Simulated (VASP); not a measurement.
OSZICAR of a VASP run on Al2Se3 (space group Cc):

**OSZICAR**
```
       N       E                     dE             d eps       ncg     rms          rms(c)
DAV:   1     0.190626792901E+03    0.19063E+03   -0.15868E+04  1020   0.106E+03
DAV:   2    -0.307527201820E+02   -0.22138E+03   -0.21300E+03  1346   0.181E+02
DAV:   3    -0.483665698173E+02   -0.17614E+02   -0.17491E+02  1224   0.573E+01
DAV:   4    -0.487217490129E+02   -0.35518E+00   -0.35393E+00  1252   0.903E+00
DAV:   5    -0.487299235853E+02   -0.81746E-02   -0.81714E-02  1232   0.133E+00    0.907E+00
DAV:   6    -0.476801194504E+02    0.10498E+01   -0.16792E+00  1218   0.502E+00    0.565E+00
DAV:   7    -0.475138559302E+02    0.16626E+00   -0.10840E+00  1302   0.391E+00    0.188E+00
DAV:   8    -0.475014978276E+02    0.12358E-01   -0.11890E-01  1158   0.151E+00    0.413E-01
DAV:   9    -0.475020386634E+02   -0.54084E-03   -0.10493E-02  1188   0.501E-01    0.136E-01
DAV:  10    -0.475021576187E+02   -0.11896E-03   -0.64455E-04  1210   0.129E-01    0.724E-02
DAV:  11    -0.475022844138E+02   -0.12680E-03   -0.35092E-04  1190   0.831E-02    0.331E-02
DAV:  12    -0.475022869845E+02   -0.25708E-05   -0.23212E-05  1194   0.244E-02    0.130E-02
DAV:  13    -0.475022933731E+02   -0.63886E-05   -0.21617E-05  1286   0.199E-02    0.618E-03
DAV:  14    -0.475022934651E+02   -0.91983E-07   -0.12825E-06   786   0.583E-03
   1 F= -.47502293E+02 E0= -.47502293E+02  d E =-.475023E+02
       N       E                     dE             d eps       ncg     rms          rms(c)
DAV:   1    -0.475044003899E+02   -0.21070E-02   -0.48319E-02  1122   0.931E-01    0.200E-01
DAV:   2    -0.475032517571E+02    0.11486E-02   -0.25974E-03  1188   0.221E-01    0.841E-02
DAV:   3    -0.475029626790E+02    0.28908E-03   -0.11028E-03  1140   0.122E-01    0.344E-02
DAV:   4    -0.475029512040E+02    0.11475E-04   -0.44020E-05  1212   0.305E-02    0.210E-02
DAV:   5    -0.475029471124E+02    0.40916E-05   -0.14212E-05  1188   0.163E-02    0.925E-03
DAV:   6    -0.475029475392E+02   -0.42678E-06   -0.97639E-07   684   0.482E-03
   2 F= -.47502948E+02 E0= -.47502948E+02  d E =-.654074E-03
       N       E                     dE             d eps       ncg     rms          rms(c)
DAV:   1    -0.475029605951E+02   -0.13483E-04   -0.31538E-04  1122   0.754E-02    0.158E-02
DAV:   2    -0.475029532677E+02    0.73274E-05   -0.16877E-05  1212   0.179E-02    0.667E-03
DAV:   3    -0.475029516546E+02    0.16132E-05   -0.72159E-06  1104   0.984E-03    0.276E-03
DAV:   4    -0.475029516990E+02   -0.44426E-07   -0.25514E-07   576   0.245E-03
   3 F= -.47502952E+02 E0= -.47502952E+02  d E =-.658234E-03
       N       E                     dE             d eps       ncg     rms          rms(c)
DAV:   1    -0.475033239704E+02   -0.37232E-03   -0.31602E-02  1020   0.766E-01    0.789E-02
DAV:   2    -0.475034378352E+02   -0.11386E-03   -0.18650E-03  1226   0.181E-01    0.354E-02
DAV:   3    -0.475034217709E+02    0.16064E-04   -0.34871E-05  1188   0.291E-02    0.236E-02
DAV:   4    -0.475034114536E+02    0.10317E-04   -0.25944E-05  1218   0.234E-02    0.702E-03
DAV:   5    -0.475034116408E+02   -0.18721E-06   -0.44397E-06  1126   0.940E-03
   4 F= -.47503412E+02 E0= -.47503412E+02  d E =-.459942E-03
       N       E                     dE             d eps       ncg     rms          rms(c)
DAV:   1    -0.475034457058E+02   -0.34252E-04   -0.98506E-02  1020   0.135E+00    0.140E-01
DAV:   2    -0.475038054152E+02   -0.35971E-03   -0.58391E-03  1226   0.320E-01    0.620E-02
DAV:   3    -0.475037561563E+02    0.49259E-04   -0.10855E-04  1188   0.515E-02    0.412E-02
DAV:   4    -0.475037251678E+02    0.30988E-04   -0.80510E-05  1218   0.412E-02    0.123E-02
DAV:   5    -0.475037258837E+02   -0.71588E-06   -0.13894E-05  1206   0.166E-02    0.568E-03
DAV:   6    -0.475037257504E+02    0.13330E-06   -0.53777E-07   702   0.375E-03
   5 F= -.47503726E+02 E0= -.47503726E+02  d E =-.774051E-03
       N       E                     dE             d eps       ncg     rms          rms(c)
DAV:   1    -0.475039992597E+02   -0.27338E-03   -0.16264E-02  1020   0.550E-01    0.557E-02
DAV:   2    -0.475040428085E+02   -0.43549E-04   -0.94214E-04  1224   0.129E-01    0.280E-02
DAV:   3    -0.475040335201E+02    0.92883E-05   -0.20474E-05  1182   0.212E-02    0.174E-02
DAV:   4    -0.475040287896E+02    0.47305E-05   -0.12010E-05  1194   0.153E-02    0.574E-03
DAV:   5    -0.475040288891E+02   -0.99498E-07   -0.16527E-06   684   0.587E-03
   6 F= -.47504029E+02 E0= -.47504029E+02  d E =-.303139E-03
       N       E                     dE             d eps       ncg     rms          rms(c)
DAV:   1    -0.475044289774E+02   -0.40019E-03   -0.14602E-01  1020   0.165E+00    0.166E-01
DAV:   2    -0.475048143838E+02   -0.38541E-03   -0.84380E-03  1224   0.385E-01    0.831E-02
DAV:   3    -0.475047306527E+02    0.83731E-04   -0.18578E-04  1176   0.637E-02    0.513E-02
DAV:   4    -0.475046881089E+02    0.42544E-04   -0.10543E-04  1194   0.453E-02    0.171E-02
DAV:   5    -0.475046885043E+02   -0.39533E-06   -0.16216E-05  1200   0.174E-02    0.720E-03
DAV:   6    -0.475046885044E+02   -0.11278E-09   -0.53661E-07   678   0.385E-03
   7 F= -.47504689E+02 E0= -.47504689E+02  d E =-.962754E-03
       N       E                     dE             d eps       ncg     rms          rms(c)
DAV:   1    -0.475038326198E+02    0.85588E-03   -0.58444E-01  1020   0.330E+00    0.330E-01
DAV:   2    -0.475053728659E+02   -0.15402E-02   -0.33882E-02  1224   0.770E-01    0.164E-01
DAV:   3    -0.475050367684E+02    0.33610E-03   -0.74353E-04  1182   0.128E-01    0.102E-01
DAV:   4    -0.475048682343E+02    0.16853E-03   -0.41961E-04  1176   0.905E-02    0.344E-02
DAV:   5    -0.475048693799E+02   -0.11455E-05   -0.64101E-05  1218   0.347E-02    0.143E-02
DAV:   6    -0.475048691955E+02    0.18441E-06   -0.21040E-06   786   0.757E-03
   8 F= -.47504869E+02 E0= -.47504869E+02  d E =-.114345E-02
       N       E                     dE             d eps       ncg     rms          rms(c)
DAV:   1    -0.475048274305E+02    0.41949E-04   -0.87410E-02  1020   0.128E+00    0.129E-01
DAV:   2    -0.475050581910E+02   -0.23076E-03   -0.50097E-03  1224   0.297E-01    0.674E-02
DAV:   3    -0.475050078376E+02    0.50353E-04   -0.11019E-04  1176   0.490E-02    0.416E-02
DAV:   4    -0.475049805814E+02    0.27256E-04   -0.64852E-05  1170   0.354E-02    0.133E-02
DAV:   5    -0.475049803426E+02    0.23875E-06   -0.99676E-06  1212   0.136E-02
   9 F= -.47504980E+02 E0= -.47504980E+02  d E =-.125459E-02
       N       E                     dE             d eps       ncg     rms          rms(c)
DAV:   1    -0.475050913994E+02   -0.11082E-03   -0.91335E-03  1032   0.416E-01    0.406E-02
DAV:   2    -0.475051306060E+02   -0.39207E-04   -0.54869E-04  1224   0.990E-02    0.188E-02
DAV:   3    -0.475051274191E+02    0.31869E-05   -0.89813E-06  1182   0.149E-02    0.126E-02
DAV:   4    -0.475051256683E+02    0.17509E-05   -0.51654E-06  1182   0.102E-02    0.431E-03
DAV:   5    -0.475051257601E+02   -0.91833E-07   -0.83256E-07   618   0.418E-03
  10 F= -.47505126E+02 E0= -.47505126E+02  d E =-.145417E-03
       N       E                     dE             d eps       ncg     rms          rms(c)
DAV:   1    -0.475051124930E+02    0.13175E-04   -0.32511E-02  1032   0.785E-01    0.782E-02
DAV:   2    -0.475052525672E+02   -0.14007E-03   -0.19630E-03  1224   0.187E-01    0.335E-02
DAV:   3    -0.475052410866E+02    0.11481E-04   -0.32370E-05  1188   0.282E-02    0.225E-02
DAV:   4    -0.475052348318E+02    0.62548E-05   -0.17882E-05  1188   0.190E-02    0.797E-03
DAV:   5    -0.475052350586E+02   -0.22678E-06   -0.30019E-06   834   0.776E-03
  11 F= -.47505235E+02 E0= -.47505235E+02  d E =-.254716E-03
```

Problem. Which electronic solver shows in the log?

Solution. It is blocked Davidson (ALGO = Normal, or the opening steps of other solvers). The INCAR had ALGO = Normal.

Problem. Can the final energy be trusted as converged?

Solution. The calculation finished and met its thresholds. It stopped with EDIFF = 1E-6, NELM = 100, NSW = 60 and EDIFFG = -0.02 after 11 ionic steps (PBEsol GGA, plane waves, VASP's PBE PAW potentials (set 64)).

The structure comes from a computed database's Al2Se3 entry (Cc); how it stands against other phases isn't given here. This run relaxes it. Symmetry was kept, so distortions that lower it aren't found. The start is the result of an earlier pass.
